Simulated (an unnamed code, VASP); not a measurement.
## One calculation of LiNb3, two programs

The input INCAR:

```
ALGO = Normal
EDIFF = 1E-6
EDIFFG = -0.01
ENCUT = 600
GGA = PE
IBRION = 2
ISIF = 3
ISMEAR = 0
LASPH = True
LCHARG = False
LREAL = False
LWAVE = False
NELM = 100
NSW = 100
PREC = Accurate
SIGMA = 0.1
```

File KPOINTS:

```
k-points
0
Gamma
  12 12 12
```

Contents of POSCAR:

```
LiNb3
1.0
    4.0826799140      0.0000000000      0.0000000000
    0.0000000000      4.0826799140      0.0000000000
    0.0000000000      0.0000000000      4.0826799140
Li Nb
1 3
Direct
    0.0000000000      0.0000000000      0.0000000000
    0.0000000000      0.5000000000      0.5000000000
    0.5000000000      0.0000000000      0.5000000000
    0.5000000000      0.5000000000      0.0000000000
```

Input for the unnamed code:

```yaml
crystal:
  lattice:
    - [4.082679914, 0.0, 0.0]
    - [0.0, 4.082679914, 0.0]
    - [0.0, 0.0, 4.082679914]
  atoms:
    - { symbol: Li, position: [0.0, 0.0, 0.0] }
    - { symbol: Nb, position: [0.0, 0.5, 0.5] }
    - { symbol: Nb, position: [0.5, 0.0, 0.5] }
    - { symbol: Nb, position: [0.5, 0.5, 0.0] }
basis:
  ecutwfc: 420
kpoints:
  mp_grid: { grid: [12, 12, 12] }
hamiltonian:
  xc: pbe
scf:
  occupations: { method: gaussian, width: 0.1 }
output:
  forces: true
  stress: true
  eigenvalues: true
relax:
  adjacent_minimum: "off"
  f_tol: 0.01
  max_steps: 80
  cell: { stress_tol: 0.05 }
```

Change from the starting cell: species swapped into the Ce3Tl type (Pm-3m, No. 221).

Alike in both runs: task relaxation of cell and atoms; functional PBE; k mesh 12 × 12 × 12; occupations gaussian, width 0.1 eV; no spin polarisation.

|  | VASP | unnamed code |
| --- | --- | --- |
| version | VASP 6.6.1 | unnamed code |
| potentials or method | VASP PAW PBE potentials, release 64 (Li_sv, Nb_sv) | scalar-relativistic, plane waves, PAW |
| plane-wave cutoff (eV) | 600 | 420 |
| valence electrons in the cell | 42 | 42 |

|  | VASP | unnamed code | unnamed code less VASP |
| --- | --- | --- | --- |
| gap on the k mesh at the Fermi level, each at its own relaxed structure (eV) | none | none | - |
| relaxed volume (Å³/atom) | 17.10 | 17.13 | +0.035 |
| relaxed cell length with the largest relative difference (Å) | 4.089 | 4.092 | +0.0028 |

A gap of «none» marks a metal or a gap that the smearing closes.

Caveats: the cutoff is under 1.25 times the usual one of these potentials, so pressure, stress and relaxed cells hold a basis-set (Pulay) error (VASP).

Time and hardware:

- unnamed code: 16 s of wall time on 1 thread of an Intel Xeon 6975P-C (Granite Rapids), started by `dft run input.yaml --threads 1 --pin off --max-ram 2048MiB --backend cpu --events-out ev --progress --plain --runs-dir out`.

Each time is that of a single run on a shared host, so it is rough. The unnamed code's time covers its whole relaxation, of 4 steps. The unnamed code was a development build.
